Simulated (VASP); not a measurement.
Output of a VASP run:

### OSZICAR
```
       N       E                     dE             d eps       ncg     rms          rms(c)
DAV:   1     0.171606352715E+03    0.17161E+03   -0.10533E+04  2184   0.146E+03
DAV:   2    -0.103015350862E+02   -0.18191E+03   -0.17543E+03  2554   0.502E+02
DAV:   3    -0.195478289022E+02   -0.92463E+01   -0.87791E+01  3113   0.963E+01
DAV:   4    -0.200705842134E+02   -0.52276E+00   -0.52132E+00  3208   0.226E+01
DAV:   5    -0.200873794037E+02   -0.16795E-01   -0.16787E-01  3249   0.328E+00    0.131E+01
DAV:   6    -0.165461332265E+02    0.35412E+01   -0.17118E+01  3465   0.395E+01    0.466E+00
DAV:   7    -0.163912716742E+02    0.15486E+00   -0.94067E-01  3253   0.111E+01    0.280E+00
DAV:   8    -0.163845643684E+02    0.67073E-02   -0.18491E-01  2995   0.484E+00    0.113E+00
DAV:   9    -0.163787555570E+02    0.58088E-02   -0.34349E-02  3102   0.206E+00    0.402E-01
DAV:  10    -0.163792873863E+02   -0.53183E-03   -0.19330E-03  3223   0.555E-01    0.203E-01
DAV:  11    -0.163791181759E+02    0.16921E-03   -0.94170E-04  2773   0.321E-01    0.448E-02
DAV:  12    -0.163791160576E+02    0.21183E-05   -0.45025E-05  2807   0.841E-02    0.698E-03
DAV:  13    -0.163791160956E+02   -0.38032E-07   -0.18525E-06  2265   0.207E-02
   1 F= -.16379116E+02 E0= -.16379243E+02  d E =-.163791E+02
       N       E                     dE             d eps       ncg     rms          rms(c)
DAV:   1    -0.169688567957E+02   -0.58974E+00   -0.22453E+01  2364   0.694E+01    0.568E+00
DAV:   2    -0.164495916578E+02    0.51927E+00   -0.17704E+00  2833   0.188E+01    0.245E+00
DAV:   3    -0.163273854614E+02    0.12221E+00   -0.56602E-01  3864   0.765E+00    0.700E-01
DAV:   4    -0.163344667762E+02   -0.70813E-02   -0.26135E-02  4199   0.136E+00    0.588E-01
DAV:   5    -0.163380487484E+02   -0.35820E-02   -0.14513E-03  3621   0.371E-01    0.410E-01
DAV:   6    -0.163445771894E+02   -0.65284E-02   -0.13093E-02  3638   0.751E-01    0.119E-01
DAV:   7    -0.163446824154E+02   -0.10523E-03   -0.51986E-04  2569   0.232E-01    0.475E-02
DAV:   8    -0.163446816762E+02    0.73916E-06   -0.47185E-05  4092   0.714E-02    0.872E-03
DAV:   9    -0.163446812697E+02    0.40650E-06   -0.55878E-06  2531   0.179E-02
   2 F= -.16344681E+02 E0= -.16344860E+02  d E =0.344348E-01
       N       E                     dE             d eps       ncg     rms          rms(c)
DAV:   1    -0.166902614523E+02   -0.34558E+00   -0.10276E+01  2244   0.465E+01    0.441E+00
DAV:   2    -0.164303337710E+02    0.25993E+00   -0.68794E-01  2680   0.120E+01    0.158E+00
DAV:   3    -0.163807016521E+02    0.49632E-01   -0.31136E-01  3559   0.569E+00    0.751E-01
DAV:   4    -0.163856210866E+02   -0.49194E-02   -0.80495E-03  2860   0.951E-01    0.424E-01
DAV:   5    -0.163904201607E+02   -0.47991E-02   -0.13402E-02  3907   0.642E-01    0.128E-01
DAV:   6    -0.163905591260E+02   -0.13897E-03   -0.55633E-04  3756   0.285E-01    0.107E-01
DAV:   7    -0.163905659097E+02   -0.67836E-05   -0.31374E-04  3288   0.856E-02    0.371E-03
DAV:   8    -0.163905668834E+02   -0.97372E-06   -0.14338E-05  2629   0.427E-02    0.463E-03
DAV:   9    -0.163905669712E+02   -0.87801E-07   -0.51521E-07  1568   0.974E-03
   3 F= -.16390567E+02 E0= -.16390715E+02  d E =-.114509E-01
```

File OUTCAR:
```
------------------------ aborting loop because EDIFF is reached ----------------------------------------
  FORCE on cell =-STRESS in cart. coord.  units (eV):
  Direction    XX          YY          ZZ          XY          YZ          ZX
  --------------------------------------------------------------------------------------
  Total       -0.0142526     -0.0142526     -0.0142526      0.0000000      0.0000000      0.0000000
  in kB       -1.0544740     -1.0544740     -1.0544740      0.0000000      0.0000000      0.0000000
  external PRESSURE =      -1.0544740 kB  Pullay stress =       0.0000000 kB
  volume of cell :       21.66
      direct lattice vectors                 reciprocal lattice vectors
    -0.000000000  2.212312423  2.212312423    -0.226007862  0.226007862  0.226007862
     2.212312423  0.000000000  2.212312423     0.226007862 -0.226007862  0.226007862
     2.212312423  2.212312423  0.000000000     0.226007862  0.226007862 -0.226007862
  FREE ENERGIE OF THE ION-ELECTRON SYSTEM (eV)
  ---------------------------------------------------
  free  energy   TOTEN  =       -16.3905669712 eV

  energy  without entropy=      -16.3910108097  energy(sigma->0) =      -16.39071492

 reached required accuracy - stopping structural energy minimisation
```
(Selected blocks of OUTCAR.)

**POSCAR**
```
NbN
1
    0.0000000000     2.1950000000     2.1950000000
    2.1950000000     0.0000000000     2.1950000000
    2.1950000000     2.1950000000     0.0000000000
Nb N
1 1
Direct
  0.0000000000   0.0000000000   0.0000000000
  0.5000000000   0.5000000000   0.5000000000
```

Write an INCAR and KPOINTS that could have produced this output.

This is not unique; one that fits is the input of the run itself, optB88-vdW, plane waves, VASP's PBE PAW potentials (set 64).

**KPOINTS**
```
Automatic
0
G
  13 13 13
```

### INCAR
```
SYSTEM=NbN
PREC=Accurate; ENCUT=520; LREAL=.FALSE.
LASPH=.TRUE.
EDIFF=1E-6; NELM=100; ALGO=Normal
LMAXMIX=4
ISMEAR=1; SIGMA=0.1
GGA=BO; LUSE_VDW=.TRUE.; AGGAC=0.0
PARAM1=0.1833333333; PARAM2=0.22
IBRION=2; NSW=60; ISIF=3
EDIFFG=-0.01
LWAVE=.FALSE.; LCHARG=.FALSE.
```

POTCAR, in this order: Nb_sv N (PBE.64 set). Program: vasp_std.

Energy and stress use the plane-wave basis of the starting cell.

The compound is NbN in the rock salt structure, the cubic δ form, which competes with hexagonal ones. This run relaxes it. Symmetry was kept, so distortions that lower it aren't found. VASP warned that the highest band is occupied, so more bands are needed.
